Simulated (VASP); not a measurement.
Output of a VASP run:

### OUTCAR
```
 ion  position               nearest neighbor table
   1  0.250  0.250  0.250-   3 2.15   3 2.15   3 2.15   3 2.15   2 2.49   2 2.49   2 2.49   2 2.49
                             2 2.49   2 2.49
   2  0.750  0.750  0.750-   3 2.15   3 2.15   3 2.15   3 2.15   1 2.49   1 2.49   1 2.49   1 2.49
                             1 2.49   1 2.49
   3  0.000  0.000  0.000-   2 2.15   2 2.15   2 2.15   1 2.15   2 2.15   1 2.15   1 2.15   1 2.15
  LATTYP: Found a face centered cubic cell.
 ALAT       =     4.9726206352
 Subroutine PRICEL returns:
 Original cell was already a primitive cell.
 Subroutine GETGRP returns: Found 48 space group operations
The static configuration has the point symmetry O_h .
The dynamic configuration has the point symmetry O_h .
 Subroutine INISYM returns: Found 48 space group operations
 Subroutine IBZKPT returns following result:
 Found     29 irreducible k-points:

 Following reciprocal coordinates:
            Coordinates               Weight
  0.000000  0.000000  0.000000      1.000000
  0.125000  0.000000  0.000000      8.000000
  0.250000  0.000000  0.000000      8.000000
  0.375000  0.000000  0.000000      8.000000
  0.500000  0.000000  0.000000      4.000000
  0.125000  0.125000  0.000000      6.000000
  0.250000  0.125000  0.000000     24.000000
  0.375000  0.125000  0.000000     24.000000
  0.500000  0.125000  0.000000     24.000000
 -0.375000  0.125000  0.000000     24.000000
 -0.250000  0.125000  0.000000     24.000000
 -0.125000  0.125000  0.000000     12.000000
  0.250000  0.250000  0.000000      6.000000
  0.375000  0.250000  0.000000     24.000000
  0.500000  0.250000  0.000000     24.000000
 -0.375000  0.250000  0.000000     24.000000
 -0.250000  0.250000  0.000000     12.000000
  0.375000  0.375000  0.000000      6.000000
  0.500000  0.375000  0.000000     24.000000
 -0.375000  0.375000  0.000000     12.000000
  0.500000  0.500000  0.000000      3.000000
  0.375000  0.250000  0.125000     24.000000
  0.500000  0.250000  0.125000     48.000000
 -0.375000  0.250000  0.125000     24.000000
  0.500000  0.375000  0.125000     24.000000
 -0.375000  0.375000  0.125000     48.000000
 -0.250000  0.375000  0.125000     24.000000
 -0.375000  0.500000  0.125000     12.000000
 -0.250000  0.500000  0.250000      6.000000
   k-points           NKPTS =     29   k-points in BZ     NKDIM =     29   number of bands    NBANDS=     10
   number of dos      NEDOS =    301   number of ions     NIONS =      3
   total plane-waves  NPLWV =  27000
   dimension x,y,z NGX =    30 NGY =   30 NGZ =   30
   dimension x,y,z NGXF=    60 NGYF=   60 NGZF=   60
   ions per type =               2   1
   PREC   = accura    normal or accurate (medium, high low for compatibility)
   ISTART =      0    job   : 0-new  1-cont  2-samecut
   ICHARG =      2    charge: 1-file 2-atom 10-const
   ISPIN  =      1    spin polarized calculation?
   LNONCOLLINEAR =      F non collinear calculations
   LSORBIT =      F    spin-orbit coupling
   INIWAV =      1    electr: 0-lowe 1-rand  2-diag
   ENCUT  =  620.0 eV  45.57 Ry    6.75 a.u.   7.14  7.14  7.14*2*pi/ulx,y,z
   NELM   =    100;   NELMIN=  2; NELMDL= -5     # of ELM steps
   EDIFF  = 0.1E-05   stopping-criterion for ELM
   LREAL  =      F    real-space projection
   NLSPLINE    = F    spline interpolate recip. space projectors
   LMAXMIX     =    2 max onsite mixed and CHGCAR
   VOSKOWN=      0    Vosko Wilk Nusair interpolation
   EDIFFG = -.2E-01   stopping-criterion for IOM
   NSW    =     40    number of steps for IOM
   NBLOCK =      1;   KBLOCK =     40    inner block; outer block
   IBRION =      2    ionic relax: 0-MD 1-quasi-New 2-CG
   NFREE  =      1    steps in history (QN), initial steepest desc. (CG)
   ISIF   =      3    stress and relaxation
   ISYM   =      2    0-nonsym 1-usesym 2-fastsym
   TEIN   =    0.0    initial temperature
   TEBEG  =    0.0;   TEEND  =   0.0 temperature during run
   SMASS  =  -3.00    Nose mass-parameter (am)
   PSTRESS=  450.0 pullay stress
   NELECT =      12.0000    total number of electrons
...
```

**OSZICAR**
```
       N       E                     dE             d eps       ncg     rms          rms(c)
DAV:   1     0.461787360776E+02    0.46179E+02   -0.65760E+03   580   0.140E+03
DAV:   2    -0.679447660946E+01   -0.52973E+02   -0.51567E+02   730   0.228E+02
DAV:   3    -0.122633891183E+02   -0.54689E+01   -0.54424E+01   946   0.616E+01
DAV:   4    -0.124625745365E+02   -0.19919E+00   -0.19899E+00   818   0.131E+01
DAV:   5    -0.124668706377E+02   -0.42961E-02   -0.42956E-02   860   0.158E+00    0.530E+00
DAV:   6    -0.121576696538E+02    0.30920E+00   -0.55902E-01   622   0.372E+00    0.401E+00
DAV:   7    -0.121207673232E+02    0.36902E-01   -0.22044E-01   818   0.239E+00    0.233E+00
DAV:   8    -0.121211767714E+02   -0.40945E-03   -0.26360E-02   712   0.128E+00    0.802E-01
DAV:   9    -0.121206749939E+02    0.50178E-03   -0.18474E-03   694   0.280E-01    0.160E-01
DAV:  10    -0.121206950380E+02   -0.20044E-04   -0.11147E-04   796   0.102E-01    0.368E-02
DAV:  11    -0.121206955100E+02   -0.47202E-06   -0.52681E-06   780   0.258E-02
   1 F= -.34869762E+01 E0= -.34869762E+01  d E =-.348698E+01
       N       E                     dE             d eps       ncg     rms          rms(c)
DAV:   1    -0.115647702625E+02    0.55592E+00   -0.13444E+01   604   0.356E+01    0.805E+00
DAV:   2    -0.111827782171E+02    0.38199E+00   -0.16642E+00   698   0.112E+01    0.319E+00
DAV:   3    -0.110688998495E+02    0.11388E+00   -0.30568E-01   616   0.371E+00    0.222E+00
DAV:   4    -0.110641230636E+02    0.47768E-02   -0.22034E-02   866   0.105E+00    0.896E-01
DAV:   5    -0.110616773298E+02    0.24457E-02   -0.97267E-03   752   0.713E-01    0.328E-01
DAV:   6    -0.110615376138E+02    0.13972E-03   -0.12798E-03   786   0.344E-01    0.748E-02
DAV:   7    -0.110615399600E+02   -0.23462E-05   -0.30423E-05   780   0.529E-02    0.503E-03
DAV:   8    -0.110615400075E+02   -0.47471E-07   -0.14209E-06   546   0.148E-02
   2 F= -.35670109E+01 E0= -.35670109E+01  d E =-.800347E-01
       N       E                     dE             d eps       ncg     rms          rms(c)
DAV:   1    -0.115860006492E+02   -0.52446E+00   -0.17211E+00   596   0.118E+01    0.251E+00
DAV:   2    -0.115367403089E+02    0.49260E-01   -0.28184E-01   826   0.407E+00    0.120E+00
DAV:   3    -0.115213359783E+02    0.15404E-01   -0.35679E-02   608   0.129E+00    0.630E-01
DAV:   4    -0.115205147164E+02    0.82126E-03   -0.31237E-03   884   0.372E-01    0.352E-01
DAV:   5    -0.115202681206E+02    0.24660E-03   -0.74556E-04   960   0.201E-01    0.938E-02
DAV:   6    -0.115202650963E+02    0.30244E-05   -0.98708E-05   720   0.980E-02    0.185E-02
DAV:   7    -0.115202652184E+02   -0.12210E-06   -0.58131E-06   754   0.211E-02
   3 F= -.36153316E+01 E0= -.36153316E+01  d E =-.128355E+00
```

File OUTCAR:
```
------------------------ aborting loop because EDIFF is reached ----------------------------------------
  FORCE on cell =-STRESS in cart. coord.  units (eV):
  Direction    XX          YY          ZZ          XY          YZ          ZX
  --------------------------------------------------------------------------------------
  Total        7.8932719      7.8932719      7.8932719      0.0000000      0.0000000     -0.0000000
  in kB      449.3361428    449.3361428    449.3361428      0.0000000      0.0000000     -0.0000000
  external PRESSURE =      -0.6638572 kB  Pullay stress =     450.0000000 kB
  volume of cell :       28.14
      direct lattice vectors                 reciprocal lattice vectors
    -0.000000000  2.414286280  2.414286280    -0.207100543  0.207100543  0.207100543
     2.414286280  0.000000000  2.414286280     0.207100543 -0.207100543  0.207100543
     2.414286280  2.414286280  0.000000000     0.207100543  0.207100543 -0.207100543
 POSITION                                       TOTAL-FORCE (eV/Angst)
 -----------------------------------------------------------------------------------
      1.20714      1.20714      1.20714        -0.000000     -0.000000     -0.000000
      3.62143      3.62143      3.62143         0.000000      0.000000      0.000000
      0.00000      0.00000      0.00000        -0.000000     -0.000000     -0.000000
 -----------------------------------------------------------------------------------
    total drift:                                0.000000     -0.000000      0.000000
  FREE ENERGIE OF THE ION-ELECTRON SYSTEM (eV)
  ---------------------------------------------------
  free  energy   TOTEN  =       -11.5202652184 eV

  energy  without entropy=      -11.5202652184  energy(sigma->0) =      -11.52026522
  enthalpy is  TOTEN    =        -3.6153316238 eV   P V=        7.9049335946

 reached required accuracy - stopping structural energy minimisation
```
(Selected blocks of OUTCAR.)

File POSCAR:
```
Li2S
1
    0.0000000000     2.4863103176     2.4863103176
    2.4863103176     0.0000000000     2.4863103176
    2.4863103176     2.4863103176     0.0000000000
Li S
2 1
Direct
  0.2500000000   0.2500000000   0.2500000000
  0.7500000000   0.7500000000   0.7500000000
  0.0000000000   0.0000000000   0.0000000000
```

Task: Write an INCAR and KPOINTS that could have produced this output.

Result: Several could match; the one computed here: the input of the run itself, LDA (Ceperley-Alder, Perdew-Zunger), plane waves, VASP's LDA PAW potentials (set 64).

File KPOINTS:
```
K-points
0
Gamma
 8 8 8
0 0 0
```

### INCAR
```
ALGO  =  Normal
EDIFF  =  1E-6
EDIFFG  =  -0.02
ENCUT  =  620
IBRION  =  2
ISIF  =  3
ISMEAR  =  0
LASPH  =  .TRUE.
LCHARG  =  .FALSE.
LREAL  =  .FALSE.
LWAVE  =  .FALSE.
NELM  =  100
NSW  =  40
PREC  =  Accurate
PSTRESS  =  450
SIGMA  =  0.05
SYSTEM  =  Li2S
```

POTCAR, in this order: Li_sv S (LDA.64 set). Program: vasp_std.

Energy and stress use the plane-wave basis of the starting cell.

The compound is Li2S in the antifluorite structure. This run relaxes it under an external pressure of 45 GPa. Symmetry was kept, so distortions that lower it aren't found.
